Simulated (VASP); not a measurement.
# MgH12Cl2O6 in VASP: further runs

MgH12Cl2O6 is run at these levels: PBE+D3(BJ); tasks: single point, molecular dynamics.

Program: VASP 6.6.1. These are calculated values, not measurements. Logs are shortened: lines on timing, memory, paths and dates and some standing lists are left out, and cuts for length are marked.

## (1) The cell of the first run

The cell holds an amorphous packing of atoms, 21 atoms: a = 6.050 Å, b = 6.050 Å, c = 6.050 Å, α = 90.00°, β = 90.00°, γ = 90.00°.

## (2) Single point, PBE+D3(BJ)

Input file INCAR:

```
SYSTEM = MgH12Cl2O6
PREC     = Accurate       ! precision mode
ENCUT    = 520            ! plane-wave cutoff, eV
EDIFF    = 1E-6           ! SCF threshold, eV
ISMEAR   = -1             ! smearing method
SIGMA    = 0.05           ! smearing width, eV
LREAL    = .FALSE.        ! projectors in reciprocal space
LASPH    = .TRUE.         ! aspherical terms in the spheres
NELM     = 120            ! most SCF steps
ALGO     = Normal         ! electronic algorithm
ISIF     = 2              ! what is computed and relaxed
LWAVE    = .FALSE.        ! write WAVECAR
LCHARG   = .FALSE.        ! write CHGCAR
GGA      = PE             ! functional
IVDW     = 12             ! dispersion correction
NBANDS   = 48             ! bands
GGA_COMPAT= .FALSE.
```

Input file KPOINTS:

```
Automatic mesh
0
G
  1 1 1
  0 0 0
```

Input file POSCAR:

```
MgH12Cl2O6
1.0
    6.0495890000      0.0000000000      0.0000000000
    0.0000000000      6.0495890000      0.0000000000
    0.0000000000      0.0000000000      6.0495890000
O H Mg Cl
6 12 1 2
Direct
    0.8628685354      0.8806879277      0.9308400951
    0.5720388608      0.6779468820      0.3081696955
    0.0701700562      0.6089504593      0.6949232419
    0.4090691120     -0.0728148640      0.6697479779
    0.5580213796      0.4250040788     -0.0621860427
    0.0780714194      0.5082328733      0.2372061970
    0.8722576030      0.9894556473      0.8105509316
    0.9804633009      0.9282779376      1.0312270801
    0.5976108460      0.5881391281      0.1674493920
    0.6299766811      0.8219566652      0.2546123381
   -0.0253736246      0.7120814323      0.7914752556
   -0.0286961643      0.4907275519      0.6411509939
    0.4420134988     -0.1189502295      0.8179068033
    0.5387969331      0.0095543681      0.6151657575
    0.4838510517      0.2852425181     -0.0283655633
    0.6404071417      0.3929523146     -0.2045097609
    0.1310006349      0.4451376779      0.1015275583
   -0.0240181606      0.3922249925      0.2942018045
    0.2567447144      0.7350251397      0.4280456077
    0.8009635035      0.1951041633      0.5285978932
    0.2830274916      0.0434905578      1.1600953387
```

Potentials or basis: VASP PAW PBE potentials, release 64 (O, H, Mg, Cl).

Run with:

```console
$ cat potpaw_PBE.64/O/POTCAR potpaw_PBE.64/H/POTCAR potpaw_PBE.64/Mg/POTCAR potpaw_PBE.64/Cl/POTCAR > POTCAR
$ mpirun -np 1 vasp_gam > vasp.out
```

OUTCAR:

```text
SYSTEM = MgH12Cl2O6
   PREC = Accurate
   ENCUT = 520
   EDIFF = 1E-6
   ISMEAR = -1
   LREAL = .FALSE.
   LASPH = .TRUE.
   NELM = 120
   ISIF = 2
   GGA = PE
   IVDW = 12
 IVDW          = 12

 ion  position               nearest neighbor table
   1  0.863  0.881  0.931-   8 0.98   7 0.98
   2  0.572  0.678  0.308-  10 0.99   9 1.02  19 2.07
   3  0.070  0.609  0.695-  12 0.99  11 1.03  19 2.11
   4  0.409  0.927  0.670-  13 0.96  14 0.99  19 2.08
   5  0.558  0.425  0.938-  15 0.98  16 1.01
   6  0.078  0.508  0.237-  17 0.96  18 1.00  19 2.09
   7  0.872  0.989  0.811-   1 0.98
   8  0.980  0.928  0.031-   1 0.98
   9  0.598  0.588  0.167-   2 1.02
  10  0.630  0.822  0.255-   2 0.99
  11  0.975  0.712  0.791-   3 1.03
  12  0.971  0.491  0.641-   3 0.99
  13  0.442  0.881  0.818-   4 0.96
  14  0.539  0.010  0.615-   4 0.99
  15  0.484  0.285  0.972-   5 0.98
  16  0.640  0.393  0.795-   5 1.01
  17  0.131  0.445  0.102-   6 0.96
  18  0.976  0.392  0.294-   6 1.00
  19  0.257  0.735  0.428-   2 2.07   4 2.08   6 2.09   3 2.11  21 2.48
  20  0.801  0.195  0.529-
  21  0.283  0.043  0.160-  19 2.48

  LATTYP: Found a simple cubic cell.
 ALAT       =     6.0495890000

  Lattice vectors:

 A1 = (   6.0495890000,   0.0000000000,   0.0000000000)
 A2 = (   0.0000000000,   6.0495890000,   0.0000000000)
 A3 = (   0.0000000000,   0.0000000000,   6.0495890000)

Analysis of symmetry for initial positions (statically):
=====================================================================
 Subroutine PRICEL returns:
 Original cell was already a primitive cell.

 Routine SETGRP: Setting up the symmetry group for a
 simple cubic supercell.

 Subroutine GETGRP returns: Found  1 space group operations
 (whereof  1 operations were pure point group operations)
 out of a pool of 48 trial point group operations.

The static configuration has the point symmetry C_1 .

Analysis of symmetry for dynamics (positions and initial velocities):
=====================================================================
 Subroutine PRICEL returns:
 Original cell was already a primitive cell.

 Routine SETGRP: Setting up the symmetry group for a
 simple cubic supercell.

 Subroutine GETGRP returns: Found  1 space group operations
 (whereof  1 operations were pure point group operations)
 out of a pool of 48 trial point group operations.

The dynamic configuration has the point symmetry C_1 .

 Subroutine INISYM returns: Found  1 space group operations
 (whereof  1 operations are pure point group operations),
 and found     1 'primitive' translations

----------------------------------------------------------------------------------------

                                     Primitive cell

  volume of cell :     221.4000

  direct lattice vectors                    reciprocal lattice vectors
     6.049589000  0.000000000  0.000000000     0.165300486  0.000000000  0.000000000
     0.000000000  6.049589000  0.000000000     0.000000000  0.165300486  0.000000000
     0.000000000  0.000000000  6.049589000     0.000000000  0.000000000  0.165300486

  length of vectors
     6.049589000  6.049589000  6.049589000     0.165300486  0.165300486  0.165300486

  position of ions in fractional coordinates (direct lattice)
     0.862868535  0.880687928  0.930840095
     0.572038861  0.677946882  0.308169695
     0.070170056  0.608950459  0.694923242
     0.409069112  0.927185136  0.669747978
     0.558021380  0.425004079  0.937813957
     0.078071419  0.508232873  0.237206197
[... 13 lines left out ...]
     0.800963504  0.195104163  0.528597893
     0.283027492  0.043490558  0.160095339

  ion indices of the primitive-cell ions
   primitive index   ion index
                 1           1
                 2           2
                 3           3
                 4           4
                 5           5
                 6           6
[... 13 lines left out ...]
                20          20
                21          21

----------------------------------------------------------------------------------------

 KPOINTS: Automatic mesh

Automatic generation of k-mesh.
 Grid dimensions read from file:
 generate k-points for:    1    1    1

 Generating k-lattice:

  Cartesian coordinates                     Fractional coordinates (reciprocal lattice)
     0.165300486  0.000000000  0.000000000     1.000000000  0.000000000  0.000000000
     0.000000000  0.165300486  0.000000000     0.000000000  1.000000000  0.000000000
     0.000000000  0.000000000  0.165300486     0.000000000  0.000000000  1.000000000

  Length of vectors
     0.165300486  0.165300486  0.165300486

  Shift w.r.t. Gamma in fractional coordinates (k-lattice)
     0.000000000  0.000000000  0.000000000

 Subroutine IBZKPT returns following result:
 ===========================================

 Found      1 irreducible k-points:

 Following reciprocal coordinates:
            Coordinates               Weight
  0.000000  0.000000  0.000000      1.000000
   k-points           NKPTS =      1   k-points in BZ     NKDIM =      1   number of bands    NBANDS=     48
   number of dos      NEDOS =    301   number of ions     NIONS =     21
   total plane-waves  NPLWV = 110592
   dimension x,y,z NGX =    48 NGY =   48 NGZ =   48
   dimension x,y,z NGXF=    96 NGYF=   96 NGZF=   96
   ions per type =               6  12   1   2
   NGX,Y,Z   is equivalent  to a cutoff of  13.19, 13.19, 13.19 a.u.
   NGXF,Y,Z  is equivalent  to a cutoff of  26.38, 26.38, 26.38 a.u.
 SYSTEM =  MgH12Cl2O6
   PREC   = accura    normal or accurate (medium, high low for compatibility)
   ISTART =      0    job   : 0-new  1-cont  2-samecut
   ICHARG =      2    charge: 1-file 2-atom 10-const
   ISPIN  =      1    spin polarized calculation?
   LNONCOLLINEAR =      F non collinear calculations
   LSORBIT =      F    spin-orbit coupling
   LASPH  =      T    aspherical Exc in radial PAW
   ENCUT  =  520.0 eV  38.22 Ry    6.18 a.u.  11.25 11.25 11.25*2*pi/ulx,y,z
   NELM   =    120;   NELMIN=  2; NELMDL= -5     # of ELM steps
   EDIFF  = 0.1E-05   stopping-criterion for ELM
   LREAL  =      F    real-space projection
   EDIFFG = 0.1E-04   stopping-criterion for IOM
   NSW    =      0    number of steps for IOM
   IBRION =     -1    ionic relax: 0-MD 1-quasi-New 2-CG
   NFREE  =      0    steps in history (QN), initial steepest desc. (CG)
   ISIF   =      2    stress and relaxation
   ISYM   =      2    0-nonsym 1-usesym 2-fastsym
   POTIM  = 0.5000    time-step for ionic-motion
   TEBEG  =    0.0;   TEEND  =   0.0 temperature during run
   PSTRESS=    0.0 pullay stress
   NELECT =      64.0000    total number of electrons
   NUPDOWN=      -1.0000    fix difference up-down
   EMIN   =  10.00;   EMAX   =-10.00  energy-range for DOS
   EFERMI =   0.00;   METHOD = LEGACY
   ISMEAR =    -1;   SIGMA  =   0.05  broadening in eV -4-tet -1-fermi 0-gaus
   EFERMI_NEDOS =   21; number of points for ismear=-14 and -15
   IALGO  =     38    algorithm
   IMIX   =      4    mixing-type and parameters
     AMIX     =   0.40;   BMIX     =  1.00
     AMIX_MAG =   1.60;   BMIX_MAG =  1.00
  volume/ion in A,a.u.               =      10.54        71.15
  Fermi-wavevector in a.u.,A,eV,Ry     =   1.082453  2.045539 15.942000  1.171704
  Thomas-Fermi vector in A             =   2.218495
   LORBIT       =      0    0 simple, 1 ext, 2 COOP (PROOUT), +10 PAW based schemes
   GGA     = PE    functional components
   LHFCALC =     F    Hartree Fock is set to
   AEXX    =    0.0000 exact exchange contribution
   IVDW    =    12    specifies the selected vdW correction
   LEPSILON=     F    determine dielectric tensor
   LRPA    =     F    only Hartree local field effects (RPA)
 non-spin polarized calculation
  energy-cutoff  :      520.00
  volume of cell :      221.40
 maximum number of plane-waves:      3016
 NGX is ok and might be reduce to    48
   NGX = 23   NGY = 23   NGZ = 23

 number of electron      63.9999995 magnetization

 Free energy of the ion-electron system (eV)
  ---------------------------------------------------
  ext. energy  EPLUGINS =         0.00000000
  ---------------------------------------------------
  free energy    TOTEN  =       -98.60910374 eV

  energy without entropy =      -98.60910374  energy(sigma->0) =      -98.60910374

 E-fermi :  -0.6343     XC(G=0):  -7.7783

 val. band max:       -1.8420839689   @ k =   0.0000   0.0000   0.0000
 cond. band min:       2.8337376240   @ k =   0.0000   0.0000   0.0000
 fundamental gap:      4.6758215929
 Fermi energy:        -0.6342577407

 k-point     1 :       0.0000    0.0000    0.0000
  band No.  band energies     occupation
      1     -21.4032      2.00000
      2     -21.2318      2.00000
      3     -21.0315      2.00000
      4     -20.7681      2.00000
      5     -20.2780      2.00000
      6     -20.2318      2.00000
[... 36 lines left out ...]
     43       8.4358      0.00000
     44       8.6476      0.00000
 [bands above 44 left out]

------------------------ aborting loop because EDIFF is reached ----------------------------------------

 Edisp (eV)   -1.32241

 E8    (eV) :    -0.3517

  FORCE on cell =-STRESS in cart. coord.  units (eV):
  Direction    XX          YY          ZZ          XY          YZ          ZX
  --------------------------------------------------------------------------------------
  -------------------------------------------------------------------------------------
  Total       0.37821     0.34463    -0.64148    -1.89120     0.05567     1.12464
  in kB       2.73698     2.49391    -4.64212   -13.68579     0.40289     8.13852
  external pressure =        0.20 kB  Pullay stress =        0.00 kB

 VOLUME and BASIS-vectors are now :
 -----------------------------------------------------------------------------
  energy-cutoff  :      520.00
  volume of cell :      221.40
      direct lattice vectors                 reciprocal lattice vectors
     6.049589000  0.000000000  0.000000000     0.165300486  0.000000000  0.000000000
     0.000000000  6.049589000  0.000000000     0.000000000  0.165300486  0.000000000
     0.000000000  0.000000000  6.049589000     0.000000000  0.000000000  0.165300486

 POSITION                                       TOTAL-FORCE (eV/Angst)
 -----------------------------------------------------------------------------------
      5.22000      5.32780      5.63120        -0.526751     -0.122705     -0.055628
      3.46060      4.10130      1.86430         0.630814      0.031231     -1.178785
      0.42450      3.68390      4.20400        -0.017142      0.101997     -0.738763
      2.47470      5.60909      4.05170        -0.312548     -0.265461     -0.860783
      3.37580      2.57110      5.67339         0.663097     -0.045575     -1.062389
      0.47230      3.07460      1.43500        -0.386887      0.120411      0.459568
[... 13 lines left out ...]
      4.84550      1.18030      3.19780         0.144620      0.061248     -0.156988
      1.71220      0.26310      0.96851        -0.400239      0.001641      0.160424
 -----------------------------------------------------------------------------------
    total drift:                               -0.000481      0.000488     -0.000096

  FREE ENERGIE OF THE ION-ELECTRON SYSTEM (eV)
  ---------------------------------------------------
  free  energy   TOTEN  =       -99.9315088589 eV

  energy  without entropy=      -99.9315088588  energy(sigma->0) =      -99.93150886
```

Run time: 17 s. Hardware: 1 thread of Intel Xeon 6975P-C (Granite Rapids), shared host; peak memory 0.32 GiB.

Results:

```
Free energy                : -99.9315 eV
Pressure                   : 0.0 GPa
Largest force              : 1.337 eV/Å
Band gap on the k mesh     : 4.68 eV
Dispersion energy per atom : -0.063 eV
```

Forces in eV/Å, atoms in the order of the input:
```
O   -0.527 -0.123 -0.056
O    0.631  0.031 -1.179
O   -0.017  0.102 -0.739
O   -0.313 -0.265 -0.861
O    0.663 -0.046 -1.062
O   -0.387  0.120  0.460
H   -0.277  0.515 -0.247
H    0.511  0.180  0.385
H   -0.384 -0.090  0.721
H   -0.290 -0.369  0.493
H    0.335 -0.305 -0.032
H    0.104 -0.051  0.191
H    0.002 -0.211  0.621
H    0.103  0.219  0.000
H   -0.067 -0.087  0.211
H   -0.583  0.162  1.018
H    0.435 -0.084 -0.573
H    0.218  0.300  0.270
Mg   0.098 -0.062  0.374
Cl   0.145  0.061 -0.157
Cl  -0.400  0.002  0.160
```

Stress tensor (GPa, compression positive):
```
 0.27 -1.37  0.81
-1.37  0.25  0.04
 0.81  0.04 -0.46
```

Caveat: the k points lie up to 1.04 Å⁻¹ apart.

## (3) Molecular dynamics, PBE+D3(BJ)

Input file INCAR:

```
SYSTEM = MgH12Cl2O6
PREC = Normal
ENCUT = 440
EDIFF = 1E-5
ISMEAR = -1
SIGMA = 0.05
LREAL = .False.
LASPH = .True.
NELM = 120
ALGO = Normal
ISIF = 2
LWAVE = .False.
LCHARG = .False.
GGA = PE
IVDW = 12
NBANDS = 48
IBRION = 0
NSW = 40
POTIM = 0.5
TEBEG = 250.0
TEEND = 250.0
ISYM = 0
NELMIN = 4
RANDOM_SEED = 333149 0 0
MDALGO = 3
LANGEVIN_GAMMA = 20 20 20 20
GGA_COMPAT = .False.
MAXMIX = 40
```

Input file KPOINTS:

```
regular mesh
0
Gamma
  1 1 1
  0 0 0
```

Input file POSCAR:

```
MgH12Cl2O6
1.0
    6.0495890000      0.0000000000      0.0000000000
    0.0000000000      6.0495890000      0.0000000000
    0.0000000000      0.0000000000      6.0495890000
O H Mg Cl
6 12 1 2
Direct
    0.8495001700      0.8375361800      0.8263216200
    0.6341576700      0.7067428000      0.2771341800
    0.1621773000      0.5871232800      0.6780197000
    0.4079005300      0.0004189200      0.5810646800
    0.6108762700      0.4027486600     -0.0347112300
    0.1922385100      0.5177748200      0.2263576600
    0.8307781500      0.9470575900      0.7063125200
    0.9549802100      0.9202770000      0.9229309400
    0.6550357700      0.5995128100      0.1520514100
    0.7360857400      0.8313773300      0.2572223600
    0.0403071300      0.6864658700      0.7408540600
    0.0816312100      0.4504784800      0.6424191300
    0.3592693700      0.0285783900      0.7370593100
    0.5363795100      0.0960593500      0.5493014300
    0.5425797800      0.2607143000      0.0056261600
    0.6967752100      0.3744594100     -0.1712030600
    0.2494337700      0.4694393800      0.0833532900
    0.0952061400      0.3965372600      0.2745920900
    0.3490998700      0.7160737600      0.4368108400
    0.8433280200      0.2313081000      0.4922387200
    0.2312976600      0.0617503100      1.0364879600
```

Potentials or basis: VASP PAW PBE potentials, release 64 (O, H, Mg, Cl).

Run with:

```console
$ cat potpaw_PBE.64/O/POTCAR potpaw_PBE.64/H/POTCAR potpaw_PBE.64/Mg/POTCAR potpaw_PBE.64/Cl/POTCAR > POTCAR
$ mpirun -np 1 vasp_gam > vasp.out
```

Wall time 2.5 min (1 thread of Intel Xeon 6975P-C (Granite Rapids), shared host); peak memory 0.22 GiB.

The run converged. Its results:

```
Dispersion energy per atom : -0.063 eV
```

The path:
| step | potential energy change (eV) | largest force (eV/Å) | pressure (GPa) | volume (Å³) | temperature (K) |
| --- | --- | --- | --- | --- | --- |
| 1 | 0.0000 | 0.4816 | -0.51 | 221.40 | 244 |
| 2 | 0.0067 | 0.6879 | -0.83 | 221.40 | 237 |
| 3 | 0.0271 | 0.8493 | -1.06 | 221.40 | 228 |
| 4 | 0.0555 | 1.1409 | -1.23 | 221.40 | 220 |
| 5 | 0.0843 | 1.4184 | -1.36 | 221.40 | 215 |
| 6 | 0.1096 | 1.6024 | -1.44 | 221.40 | 202 |
| 7 | 0.1223 | 1.6824 | -1.42 | 221.40 | 195 |
| 8 | 0.1200 | 1.6671 | -1.34 | 221.40 | 206 |
| 9 | 0.1075 | 1.5443 | -1.16 | 221.40 | 220 |
| 10 | 0.0958 | 1.3322 | -0.92 | 221.40 | 230 |
| 11 | 0.0915 | 1.0203 | -0.60 | 221.40 | 236 |
| 12 | 0.0982 | 1.3569 | -0.32 | 221.40 | 238 |
| 13 | 0.1168 | 1.7311 | 0.05 | 221.40 | 233 |
| 14 | 0.1403 | 1.9372 | 0.32 | 221.40 | 230 |
| 15 | 0.1590 | 1.9843 | 0.55 | 221.40 | 222 |
| 16 | 0.1676 | 1.8582 | 0.56 | 221.40 | 217 |
| 17 | 0.1633 | 1.5465 | 0.44 | 221.40 | 222 |
| 18 | 0.1472 | 1.4017 | 0.18 | 221.40 | 215 |
| 19 | 0.1303 | 1.1334 | -0.15 | 221.40 | 212 |
| 20 | 0.1191 | 0.9306 | -0.51 | 221.40 | 219 |
| 21 | 0.1180 | 0.9199 | -0.86 | 221.40 | 223 |
| 22 | 0.1302 | 0.9480 | -1.12 | 221.40 | 226 |
| 23 | 0.1491 | 0.9685 | -1.33 | 221.40 | 220 |
| 24 | 0.1728 | 1.2029 | -1.51 | 221.40 | 209 |
| 25 | 0.1953 | 1.3357 | -1.60 | 221.40 | 197 |
| 26 | 0.2129 | 1.3576 | -1.60 | 221.40 | 187 |
| 27 | 0.2229 | 1.3053 | -1.50 | 221.40 | 176 |
| 28 | 0.2308 | 1.2272 | -1.32 | 221.40 | 171 |
| 29 | 0.2348 | 1.1787 | -1.10 | 221.40 | 176 |
| 30 | 0.2392 | 1.0631 | -0.83 | 221.40 | 182 |
| 31 | 0.2477 | 1.2983 | -0.57 | 221.40 | 188 |
| 32 | 0.2588 | 1.4594 | -0.33 | 221.40 | 199 |
| 33 | 0.2702 | 1.5229 | -0.10 | 221.40 | 209 |
| 34 | 0.2836 | 1.5777 | 0.08 | 221.40 | 217 |
| 35 | 0.2956 | 1.6657 | 0.18 | 221.40 | 224 |
| 36 | 0.3002 | 1.9160 | 0.14 | 221.40 | 223 |
| 37 | 0.2957 | 1.9941 | 0.00 | 221.40 | 228 |
| 38 | 0.2833 | 1.8896 | -0.22 | 221.40 | 246 |
| 39 | 0.2652 | 1.7742 | -0.49 | 221.40 | 265 |
| 40 | 0.2542 | 1.7306 | -0.71 | 221.40 | 265 |

Caveat: the k points lie up to 1.04 Å⁻¹ apart; the cutoff is under 1.25 times the usual one of these potentials, so pressure, stress and relaxed cells hold a basis-set (Pulay) error.

[end of part 1 of 2]
